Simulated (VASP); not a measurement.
Calculation: PBE GGA with D4 dispersion, VASP's PBE PAW potentials (set 64) (plane waves; VASP 6.6.1).

VASP input:

INCAR:
```
ALGO = Normal
EDIFF = 1E-7
ENCUT = 520
GGA = PE
ICHARG = 11
ISMEAR = 0
IVDW = 13
LASPH = T
LCHARG = F
LORBIT = 11
LREAL = F
LWAVE = F
NELM = 100
PREC = Accurate
SIGMA = 0.05
SYSTEM = MgB2
```

KPOINTS:
```
k-points along high-symmetry lines
10
Line-mode
Reciprocal
  0.000000   0.000000   0.000000 ! GAMMA
  0.000000   0.500000   0.000000 ! M

  0.000000   0.500000   0.000000 ! M
 -0.333333   0.666667   0.000000 ! K

 -0.333333   0.666667   0.000000 ! K
  0.000000   0.000000   0.000000 ! GAMMA

  0.000000   0.000000   0.000000 ! GAMMA
  0.000000   0.000000   0.500000 ! A

  0.000000   0.000000   0.500000 ! A
  0.000000   0.500000   0.500000 ! L

  0.000000   0.500000   0.500000 ! L
 -0.333333   0.666667   0.500000 ! H

 -0.333333   0.666667   0.500000 ! H
  0.000000   0.000000   0.500000 ! A

  0.000000   0.500000   0.500000 ! L
  0.000000   0.500000   0.000000 ! M

 -0.333333   0.666667   0.500000 ! H
 -0.333333   0.666667   0.000000 ! K
```

File POSCAR:
```
MgB2
1
    1.5304283991    -2.6507792610     0.0000000000
    1.5304283991     2.6507792610     0.0000000000
    0.0000000000     0.0000000000     3.4438344920
Mg B
1 2
Direct
  0.0000000000   0.0000000000   0.0000000000
  0.3333330000   0.6666670000   0.5000000000
  0.6666670000   0.3333330000   0.5000000000
```

POTCAR, in this order: Mg B (PBE.64 set). Program: vasp_std. Read from the step before: CHGCAR.

The resulting files:

File OSZICAR:
```
       N       E                     dE             d eps       ncg     rms          rms(c)
DAV:   1     0.588891272618E+01    0.58889E+01   -0.37810E+03  1544   0.827E+02
DAV:   2    -0.141832452302E+02   -0.20072E+02   -0.19023E+02  2104   0.101E+02
DAV:   3    -0.144416021315E+02   -0.25836E+00   -0.24806E+00  1736   0.136E+01
DAV:   4    -0.144423009898E+02   -0.69886E-03   -0.69883E-03  2264   0.622E-01
DAV:   5    -0.144423024890E+02   -0.14992E-05   -0.14991E-05  1800   0.191E-02
DAV:   6    -0.144423024982E+02   -0.91978E-08   -0.94463E-08  2264   0.116E-03
   1 F= -.15121471E+02 E0= -.15120526E+02  d E =-.189133E-02
```

**OUTCAR**
```
 val. band max:        6.0172667215   @ k =   0.0000   0.0000   0.2222

 cond. band min:       6.0782091469   @ k =  -0.0370   0.0741   0.5000



 k-point     1 :       0.0000    0.0000    0.0000
  band No.  band energies     occupation
      1      -7.1000      2.00000
      2       2.6831      2.00000
      3       5.8516      2.00000
      4       5.8516      2.00000
      5       7.5307      0.00000
      6      11.8508      0.00000
      7      11.8509      0.00000
      8      13.7838      0.00000

 k-point     2 :       0.0000    0.0556    0.0000
  band No.  band energies     occupation
      1      -7.0456      2.00000
      2       2.7357      2.00000
      3       5.5634      2.00000
      4       5.7156      2.00000
      5       7.5744      0.00000
      6      11.8352      0.00000
      7      12.0975      0.00000
      8      13.9013      0.00000

 k-point     3 :       0.0000    0.1111    0.0000
  band No.  band energies     occupation
      1      -6.8827      2.00000
      2       2.8930      2.00000
      3       4.8058      2.00000
      4       5.3681      2.00000
      5       7.7131      0.00000
      6      11.7052      0.00000
      7      12.7754      0.00000
      8      14.2613      0.00000

 k-point     4 :       0.0000    0.1667    0.0000
  band No.  band energies     occupation
      1      -6.6121      2.00000
      2       3.1535      2.00000
      3       3.7797      2.00000
      4       4.9234      2.00000
      5       7.9469      0.00000
      6      11.4425      0.00000
      7      13.7640      0.00000
      8      14.1201      0.00000

 k-point     5 :       0.0000    0.2222    0.0000
  band No.  band energies     occupation
      1      -6.2353      2.00000
      2       2.6374      2.00000
      3       3.5135      2.00000
      4       4.4701      2.00000
      5       8.2612      0.00000
      6      11.1398      0.00000
      7      13.1006      0.00000
      8      14.9645      0.00000
...
```

The density is held fixed in this step, so its total energy and stress have no physical meaning. The Fermi level and occupations come from the points on the lines alone, so they aren't reliable either: the σ bands at Γ (5.8516 eV) are printed as full, though in MgB2 they have holes there. MgB2 is a metal, and the "val. band max" and "cond. band min" lines don't show a gap.

The compound is MgB2 in the AlB2 type structure. It was relaxed first.
